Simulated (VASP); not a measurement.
Calculation: exact exchange on PBE orbitals, VASP's PBE PAW potentials (set 64) (plane waves; VASP 6.6.1).

VASP ran on this input.

File POSCAR:
```
SiC
3.1630990
  0.0000000000   0.7071068594   0.7071068594
  0.7071068594   0.0000000000   0.7071068594
  0.7071068594   0.7071068594   0.0000000000
Si C
1 1
Cart
  0.0000000000   0.0000000000   0.0000000000
  0.3535534297   0.3535534297   0.3535534297
```

### INCAR
```
GGA=PE
AEXX=1.0
LREAL=.False.
ISYM=3
ISMEAR=0   ! Gaussian
ENCUT=500   ! plane-wave cut-off (eV)
LASPH=.True.
PRECFOCK=Normal
SYSTEM=SiC
SIGMA=0.01
LHFCALC=.True.
LCHARG=.False.
LWAVE=.False.
EDIFF=1E-8   ! SCF stop (eV)
ALDAC=0.0
NELM=1   ! most electronic steps
AGGAC=0.0
PREC=Normal
ALGO=Eigenval
```

KPOINTS:
```
Automatic mesh
0
Gamma
4 4 4
0 0 0
```

POTCAR, in this order: Si_GW C_GW_new (PBE.64 set). Program: vasp_std. Read from the step before: WAVECAR.

The run wrote:

File OUTCAR:
```
 ion  position               nearest neighbor table
   1  0.000  0.000  0.000-   2 1.94   2 1.94   2 1.94   2 1.94
   2  0.250  0.250  0.250-   1 1.94   1 1.94   1 1.94   1 1.94
  LATTYP: Found a face centered cubic cell.
 ALAT       =     4.4732980000
 Subroutine PRICEL returns:
 Original cell was already a primitive cell.
 Subroutine GETGRP returns: Found 24 space group operations
The static configuration has the point symmetry T_d .
The dynamic configuration has the point symmetry T_d .
 Subroutine INISYM returns: Found 24 space group operations
 Subroutine IBZKPT returns following result:
 Found      8 irreducible k-points:

 Following reciprocal coordinates:
            Coordinates               Weight
  0.000000  0.000000  0.000000      1.000000
  0.250000  0.000000  0.000000      8.000000
  0.500000  0.000000  0.000000      4.000000
  0.250000  0.250000  0.000000      6.000000
  0.500000  0.250000  0.000000     24.000000
 -0.250000  0.250000  0.000000     12.000000
  0.500000  0.500000  0.000000      3.000000
 -0.250000  0.500000  0.250000      6.000000
 Subroutine IBZKPT_HF returns following result:
   k-points           NKPTS =      8   k-points in BZ     NKDIM =     64   number of bands    NBANDS=      8
   number of dos      NEDOS =    301   number of ions     NIONS =      2
   total plane-waves  NPLWV =   5832
   dimension x,y,z NGX =    18 NGY =   18 NGZ =   18
   dimension x,y,z NGXF=    36 NGYF=   36 NGZF=   36
   ions per type =               1   1
   PREC   = normal    normal or accurate (medium, high low for compatibility)
   ISTART =      1    job   : 0-new  1-cont  2-samecut
   ICHARG =      0    charge: 1-file 2-atom 10-const
   ISPIN  =      1    spin polarized calculation?
   LNONCOLLINEAR =      F non collinear calculations
   LSORBIT =      F    spin-orbit coupling
   INIWAV =      1    electr: 0-lowe 1-rand  2-diag
   ENCUT  =  500.0 eV  36.75 Ry    6.06 a.u.   5.77  5.77  5.77*2*pi/ulx,y,z
   NELM   =      1;   NELMIN=  2; NELMDL=  0     # of ELM steps
   EDIFF  = 0.1E-07   stopping-criterion for ELM
   LREAL  =      F    real-space projection
   NLSPLINE    = F    spline interpolate recip. space projectors
   LMAXMIX     =    2 max onsite mixed and CHGCAR
   VOSKOWN=      0    Vosko Wilk Nusair interpolation
   EDIFFG = 0.1E-06   stopping-criterion for IOM
   NSW    =      0    number of steps for IOM
   NBLOCK =      1;   KBLOCK =      1    inner block; outer block
   IBRION =     -1    ionic relax: 0-MD 1-quasi-New 2-CG
   NFREE  =      0    steps in history (QN), initial steepest desc. (CG)
   ISIF   =      0    stress and relaxation
   ISYM   =      3    0-nonsym 1-usesym 2-fastsym
   TEIN   =    0.0    initial temperature
   TEBEG  =    0.0;   TEEND  =   0.0 temperature during run
   SMASS  =  -3.00    Nose mass-parameter (am)
   PSTRESS=    0.0 pullay stress
   NELECT =       8.0000    total number of electrons
   EFERMI =   0.00;   METHOD = LEGACY
   ISMEAR =     0;   SIGMA  =   0.01  broadening in eV -4-tet -1-fermi 0-gaus
   IALGO  =      3    algorithm
   LDIAG  =      T    sub-space diagonalisation (order eigenvalues)
   IMIX   =      1    mixing-type and parameters
     AMIX     =   0.40;   BMIX     =  1.00
     AMIX_MAG =   1.60;   BMIX_MAG =  1.00
     AMIN     =   0.10
   GGA     = PE    functional components
   VOSKOWN =     0    Vosko Wilk Nusair interpolation
   LHFCALC =     T    Hartree Fock is set to
   NKREDX  =     1    reduce k-point grid by
   AEXX    =    1.0000 exact exchange contribution
   HFSCREEN=    0.0000 screening length (either q_TF or 0.3 A-1)
   HFRCUT  =    0.0000 spherical cutoff for potential kernel
   AGGAX   =    0.0000 GGA exchange part
   ALDAC   =    0.0000 LDA correlation
   AGGAC   =    0.0000 GGA correlation
...
```

### OSZICAR
```
       N       E                     dE             d eps       ncg     rms          rms(c)
EIG:   1    -0.250617267244E+02   -0.25062E+02    0.00000E+00     0   0.000E+00
   1 F= -.25061727E+02 E0= -.25061727E+02  d E =-.107602E-33
```

**OUTCAR**
```
------------------------ aborting loop because EDIFF is reached ----------------------------------------
  volume of cell :       22.38
      direct lattice vectors                 reciprocal lattice vectors
     0.000000000  2.236649000  2.236649000    -0.223548711  0.223548711  0.223548711
     2.236649000  0.000000000  2.236649000     0.223548711 -0.223548711  0.223548711
     2.236649000  2.236649000  0.000000000     0.223548711  0.223548711 -0.223548711
  FREE ENERGIE OF THE ION-ELECTRON SYSTEM (eV)
  ---------------------------------------------------
  free  energy   TOTEN  =       -25.0617267244 eV

  energy  without entropy=      -25.0617267244  energy(sigma->0) =      -25.06172672

  exchange ACFDT corr.  =         0.00000000  see jH, gK, PRB 81, 115126
```
(Selected blocks of OUTCAR.)

The energy is the Hartree–Fock energy evaluated once on fixed PBE orbitals; it holds no correlation energy.

The compound is SiC in the zinc blende structure. This cell is one point of a volume scan, at 1.08 of the reference volume. The k-mesh is coarse (spacing up to 0.61 per Å, 2π included), so the numbers may not be converged in it.
